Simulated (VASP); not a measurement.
# ReRh in VASP: single point with PBE

Aim: the single point of ReRh with PBE.

Everything below comes from runs of VASP 6.6.1. Logs are shortened: lines on timing, memory, paths and dates and some standing lists are left out, and cuts for length are marked.

## (1) The structure

The cell holds a slab with vacuum, 4 atoms: a = 2.750 Å, b = 2.750 Å, c = 16.833 Å, α = 90.00°, β = 90.00°, γ = 90.00°.

The cell was built by a generator and needn't be a form met in nature.

## (2) Single point, PBE

Contents of INCAR:

```
SYSTEM = ReRh
PREC = Accurate
ENCUT = 520
EDIFF = 1E-7
ISMEAR = 0
SIGMA = 0.1
LREAL = .FALSE.
LASPH = .TRUE.
NELM = 60
ALGO = Normal
ISIF = 2
LWAVE = .FALSE.
LCHARG = .FALSE.
LDIPOL = .TRUE.
IDIPOL = 3
DIPOL = 0.5 0.5 0.500
GGA = PE
NBANDS = 30
```

Contents of KPOINTS:

```
Automatic mesh
0
G
  6 6 1
  0 0 0
```

Contents of POSCAR:

```
ReRh
1.0
    2.7498300000      0.0000000000      0.0000000000
    0.0000000000      2.7498300000      0.0000000000
    0.0000000000      0.0000000000     16.8332600000
Rh Re
2 2
Direct
    0.0000000000      0.0000000000      0.3267340800
    0.5000000000      0.5000000000      0.6732659200
    0.5000000000      0.5000000000      0.4422446900
    0.0000000000      0.0000000000      0.5577553100
```

Potentials or basis: VASP PAW PBE potentials, release 64 (Rh_pv, Re).

Started as:

```
$ cat potpaw_PBE.64/Rh_pv/POTCAR potpaw_PBE.64/Re/POTCAR > POTCAR
$ mpirun -np 1 vasp_std > vasp.out
```

OUTCAR:

```text
SYSTEM = ReRh
   PREC = Accurate
   ENCUT = 520
   EDIFF = 1E-7
   ISMEAR = 0
   LREAL = .FALSE.
   LASPH = .TRUE.
   NELM = 60
   ISIF = 2
   GGA = PE

 ion  position               nearest neighbor table
   1  0.000  0.000  0.327-   3 2.75   3 2.75   3 2.75   3 2.75
   2  0.500  0.500  0.673-   4 2.75   4 2.75   4 2.75   4 2.75
   3  0.500  0.500  0.442-   1 2.75   1 2.75   1 2.75   1 2.75   4 2.75   4 2.75   4 2.75   4 2.75

   4  0.000  0.000  0.558-   2 2.75   2 2.75   2 2.75   2 2.75   3 2.75   3 2.75   3 2.75   3 2.75

  LATTYP: Found a simple tetragonal cell.
 ALAT       =     2.7498300000
 C/A-ratio  =     6.1215638785

  Lattice vectors:

 A1 = (   2.7498300000,   0.0000000000,   0.0000000000)
 A2 = (   0.0000000000,   2.7498300000,   0.0000000000)
 A3 = (   0.0000000000,   0.0000000000,  16.8332600000)

Analysis of symmetry for initial positions (statically):
=====================================================================
 Subroutine PRICEL returns:
 Original cell was already a primitive cell.

 Routine SETGRP: Setting up the symmetry group for a
 simple tetragonal supercell.

 Subroutine GETGRP returns: Found 16 space group operations
 (whereof  8 operations were pure point group operations)
 out of a pool of 16 trial point group operations.

The static configuration has the point symmetry C_4v.
 The point group associated with its full space group is D_4h.

Analysis of symmetry for dynamics (positions and initial velocities):
=====================================================================
 Subroutine PRICEL returns:
 Original cell was already a primitive cell.

 Routine SETGRP: Setting up the symmetry group for a
 simple tetragonal supercell.

 Subroutine GETGRP returns: Found 16 space group operations
 (whereof  8 operations were pure point group operations)
 out of a pool of 16 trial point group operations.

The dynamic configuration has the point symmetry C_4v.
 The point group associated with its full space group is D_4h.

 Subroutine INISYM returns: Found 16 space group operations
 (whereof  8 operations are pure point group operations),
 and found     1 'primitive' translations

----------------------------------------------------------------------------------------

                                     Primitive cell

  volume of cell :     127.2858

  direct lattice vectors                    reciprocal lattice vectors
     2.749830000  0.000000000  0.000000000     0.363658844  0.000000000  0.000000000
     0.000000000  2.749830000  0.000000000     0.000000000  0.363658844  0.000000000
     0.000000000  0.000000000 16.833260000     0.000000000  0.000000000  0.059406199

  length of vectors
     2.749830000  2.749830000 16.833260000     0.363658844  0.363658844  0.059406199

  position of ions in fractional coordinates (direct lattice)
     0.000000000  0.000000000  0.326734080
     0.500000000  0.500000000  0.673265920
     0.500000000  0.500000000  0.442244690
     0.000000000  0.000000000  0.557755310

  ion indices of the primitive-cell ions
   primitive index   ion index
                 1           1
                 2           2
                 3           3
                 4           4

----------------------------------------------------------------------------------------

 KPOINTS: Automatic mesh

Automatic generation of k-mesh.
 Grid dimensions read from file:
 generate k-points for:    6    6    1

 Generating k-lattice:

  Cartesian coordinates                     Fractional coordinates (reciprocal lattice)
     0.060609807  0.000000000  0.000000000     0.166666667  0.000000000  0.000000000
     0.000000000  0.060609807  0.000000000     0.000000000  0.166666667  0.000000000
     0.000000000  0.000000000  0.059406199     0.000000000  0.000000000  1.000000000

  Length of vectors
     0.060609807  0.060609807  0.059406199

  Shift w.r.t. Gamma in fractional coordinates (k-lattice)
     0.000000000  0.000000000  0.000000000

 Subroutine IBZKPT returns following result:
 ===========================================

 Found     10 irreducible k-points:

 Following reciprocal coordinates:
            Coordinates               Weight
  0.000000  0.000000  0.000000      1.000000
  0.166667  0.000000  0.000000      4.000000
  0.333333  0.000000  0.000000      4.000000
  0.500000  0.000000  0.000000      2.000000
  0.166667  0.166667  0.000000      4.000000
  0.333333  0.166667  0.000000      8.000000
  0.500000  0.166667  0.000000      4.000000
  0.333333  0.333333  0.000000      4.000000
  0.500000  0.333333  0.000000      4.000000
  0.500000  0.500000  0.000000      1.000000
   k-points           NKPTS =     10   k-points in BZ     NKDIM =     10   number of bands    NBANDS=     30
   number of dos      NEDOS =    301   number of ions     NIONS =      4
   total plane-waves  NPLWV =  50400
   dimension x,y,z NGX =    20 NGY =   20 NGZ =  126
   dimension x,y,z NGXF=    40 NGYF=   40 NGZF=  252
   ions per type =               2   2
   NGX,Y,Z   is equivalent  to a cutoff of  12.09, 12.09, 12.44 a.u.
   NGXF,Y,Z  is equivalent  to a cutoff of  24.18, 24.18, 24.89 a.u.
 SYSTEM =  ReRh
   PREC   = accura    normal or accurate (medium, high low for compatibility)
   ISTART =      0    job   : 0-new  1-cont  2-samecut
   ICHARG =      2    charge: 1-file 2-atom 10-const
   ISPIN  =      1    spin polarized calculation?
   LNONCOLLINEAR =      F non collinear calculations
   LSORBIT =      F    spin-orbit coupling
   LASPH  =      T    aspherical Exc in radial PAW
   ENCUT  =  520.0 eV  38.22 Ry    6.18 a.u.   5.11  5.11 31.30*2*pi/ulx,y,z
   NELM   =     60;   NELMIN=  2; NELMDL= -5     # of ELM steps
   EDIFF  = 0.1E-06   stopping-criterion for ELM
   LREAL  =      F    real-space projection
   EDIFFG = 0.1E-05   stopping-criterion for IOM
   NSW    =      0    number of steps for IOM
   IBRION =     -1    ionic relax: 0-MD 1-quasi-New 2-CG
   NFREE  =      0    steps in history (QN), initial steepest desc. (CG)
   ISIF   =      2    stress and relaxation
   ISYM   =      2    0-nonsym 1-usesym 2-fastsym
   POTIM  = 0.5000    time-step for ionic-motion
   TEBEG  =    0.0;   TEEND  =   0.0 temperature during run
   PSTRESS=    0.0 pullay stress
   NELECT =      44.0000    total number of electrons
   NUPDOWN=      -1.0000    fix difference up-down
   EMIN   =  10.00;   EMAX   =-10.00  energy-range for DOS
   EFERMI =   0.00;   METHOD = LEGACY
   ISMEAR =     0;   SIGMA  =   0.10  broadening in eV -4-tet -1-fermi 0-gaus
   EFERMI_NEDOS =   21; number of points for ismear=-14 and -15
   IALGO  =     38    algorithm
   IMIX   =      4    mixing-type and parameters
     AMIX     =   0.40;   BMIX     =  1.00
     AMIX_MAG =   1.60;   BMIX_MAG =  1.00
  volume/ion in A,a.u.               =      31.82       214.74
  Fermi-wavevector in a.u.,A,eV,Ry     =   1.148945  2.171190 17.960692  1.320074
  Thomas-Fermi vector in A             =   2.285617
   LORBIT       =      0    0 simple, 1 ext, 2 COOP (PROOUT), +10 PAW based schemes
   GGA     = PE    functional components
   LHFCALC =     F    Hartree Fock is set to
   AEXX    =    0.0000 exact exchange contribution
   IVDW    =     0    specifies the selected vdW correction
   LEPSILON=     F    determine dielectric tensor
   LRPA    =     F    only Hartree local field effects (RPA)
 non-spin polarized calculation
 Gauss-broadening in eV      SIGMA  =   0.10
  energy-cutoff  :      520.00
  volume of cell :      127.29
 maximum number of plane-waves:      3456
   NGX = 11   NGY = 11   NGZ = 63

 dipolmoment           0.000000      0.000000      0.000000 electrons x Angstroem

 number of electron      44.0000013 magnetization

 dipolmoment           0.000000      0.000000     -0.000000 electrons x Angstroem

 Free energy of the ion-electron system (eV)
  ---------------------------------------------------
  ext. energy  EPLUGINS =         0.00000000
  ---------------------------------------------------
  free energy    TOTEN  =       -37.62755255 eV

  energy without entropy =      -37.61040429  energy(sigma->0) =      -37.61897842

 E-fermi :   2.0053     XC(G=0):  -7.4546

 val. band max:        2.0004180942   @ k =   0.1667   0.0000   0.0000
 cond. band min:       2.0381556990   @ k =   0.0000   0.0000   0.0000
 fundamental gap:      0.0377376048
 Fermi energy:         2.0053301528

 k-point     1 :       0.0000    0.0000    0.0000
  band No.  band energies     occupation
      1     -44.0536      2.00000
      2     -44.0534      2.00000
      3     -43.9010      2.00000
      4     -43.9010      2.00000
      5     -43.9010      2.00000
      6     -43.9010      2.00000
[... 22 lines left out ...]
     29       4.7531      0.00000
     30       4.7544      0.00000

 k-point     2 :       0.1667    0.0000    0.0000
  band No.  band energies     occupation
      1     -44.0458      2.00000
      2     -44.0457      2.00000
      3     -43.9796      2.00000
      4     -43.9796      2.00000
      5     -43.8945      2.00000
      6     -43.8945      2.00000
[... 22 lines left out ...]
     29       4.4961      0.00000
     30       4.9710      0.00000

 k-point     3 :       0.3333    0.0000    0.0000
  band No.  band energies     occupation
      1     -44.1347      2.00000
      2     -44.1347      2.00000
      3     -44.0302      2.00000
      4     -44.0302      2.00000
      5     -43.8816      2.00000
      6     -43.8816      2.00000
[... 22 lines left out ...]
     29       4.8035      0.00000
     30       6.2880      0.00000

 k-point     4 :       0.5000    0.0000    0.0000
  band No.  band energies     occupation
      1     -44.2112      2.00000
      2     -44.2112      2.00000
      3     -44.0224      2.00000
      4     -44.0224      2.00000
      5     -43.8751      2.00000
      6     -43.8751      2.00000
[... 22 lines left out ...]
     29       6.8331      0.00000
     30       6.8369      0.00000

 k-point     5 :       0.1667    0.1667    0.0000
  band No.  band energies     occupation
      1     -44.0382      2.00000
      2     -44.0381      2.00000
      3     -43.9744      2.00000
      4     -43.9743      2.00000
      5     -43.9709      2.00000
      6     -43.9709      2.00000
[... 22 lines left out ...]
     29       4.6414      0.00000
     30       5.7523      0.00000

 k-point     6 :       0.3333    0.1667    0.0000
  band No.  band energies     occupation
      1     -44.1268      2.00000
      2     -44.1267      2.00000
      3     -44.0228      2.00000
      4     -44.0228      2.00000
      5     -43.9586      2.00000
      6     -43.9586      2.00000
[... 22 lines left out ...]
     29       5.7566      0.00000
     30       7.2087      0.00000

 k-point     7 :       0.5000    0.1667    0.0000
  band No.  band energies     occupation
      1     -44.2028      2.00000
      2     -44.2028      2.00000
      3     -44.0152      2.00000
      4     -44.0152      2.00000
      5     -43.9516      2.00000
      6     -43.9516      2.00000
[... 22 lines left out ...]
     29       6.8987      0.00000
     30       6.8987      0.00000

 k-point     8 :       0.3333    0.3333    0.0000
  band No.  band energies     occupation
      1     -44.1125      2.00000
      2     -44.1125      2.00000
      3     -44.1090      2.00000
      4     -44.1090      2.00000
      5     -44.0080      2.00000
      6     -44.0080      2.00000
[... 22 lines left out ...]
     29       7.2904      0.00000
     30       8.5549      0.00000

 k-point     9 :       0.5000    0.3333    0.0000
  band No.  band energies     occupation
      1     -44.1858      2.00000
      2     -44.1858      2.00000
      3     -44.1028      2.00000
      4     -44.1028      2.00000
      5     -44.0006      2.00000
      6     -44.0006      2.00000
[... 22 lines left out ...]
     29       8.5696      0.00000
     30       8.5696      0.00000

 k-point    10 :       0.5000    0.5000    0.0000
  band No.  band energies     occupation
      1     -44.1773      2.00000
      2     -44.1773      2.00000
      3     -44.1773      2.00000
      4     -44.1773      2.00000
      5     -43.9933      2.00000
      6     -43.9933      2.00000
[... 22 lines left out ...]
     29       9.9441      0.00000
     30       9.9441      0.00000

------------------------ aborting loop because EDIFF is reached ----------------------------------------

 vacuum level on the upper side and lower side of the slab       (xc-potential included)        -0.393        -0.393

  FORCE on cell =-STRESS in cart. coord.  units (eV):
  Direction    XX          YY          ZZ          XY          YZ          ZX
  --------------------------------------------------------------------------------------
  -------------------------------------------------------------------------------------
  Total       -4.2222237     -4.2222237     -6.1329840      0.0000000      0.0000000     -0.0000000
  in kB      -53.1461613    -53.1461613    -77.1973679      0.0000000      0.0000000     -0.0000000
  external PRESSURE =     -61.1632302 kB  Pullay stress =       0.0000000 kB

 VOLUME and BASIS-vectors are now :
 -----------------------------------------------------------------------------
  energy-cutoff  :      520.00
  volume of cell :      127.29
      direct lattice vectors                 reciprocal lattice vectors
     2.749830000  0.000000000  0.000000000     0.363658844  0.000000000  0.000000000
     0.000000000  2.749830000  0.000000000     0.000000000  0.363658844  0.000000000
     0.000000000  0.000000000 16.833260000     0.000000000  0.000000000  0.059406199

 POSITION                                       TOTAL-FORCE (eV/Angst)
 -----------------------------------------------------------------------------------
      0.00000      0.00000      5.50000         0.000000     -0.000000      1.500989
      1.37492      1.37492     11.33326        -0.000000     -0.000000     -1.500989
      1.37492      1.37492      7.44442         0.000000      0.000000     -1.373184
      0.00000      0.00000      9.38884         0.000000     -0.000000      1.373184
 -----------------------------------------------------------------------------------
    total drift:                               -0.000000     -0.000000      0.000000

  FREE ENERGIE OF THE ION-ELECTRON SYSTEM (eV)
  ---------------------------------------------------
  free  energy   TOTEN  =       -37.6275525549 eV

  energy  without entropy=      -37.6104042882  energy(sigma->0) =      -37.61897842

 vacuum level on the upper side and lower side of the slab         6.188         6.188
```

It took 42 s on 1 thread of AMD EPYC 9R14 (Zen 4), shared host; peak memory 0.19 GiB.

What came out:

- Free energy: -37.6276 eV
- Largest force: 1.501 eV/Å
- Band gap on the k mesh: none (metal or under the smearing width)

Forces in eV/Å, atoms in the order of the input:
```
Rh   0.000  0.000  1.501
Rh   0.000  0.000 -1.501
Re   0.000  0.000 -1.373
Re   0.000  0.000  1.373
```

Caveat: the k mesh is coarse (spacing up to 0.38 Å⁻¹), so the values aren't converged.
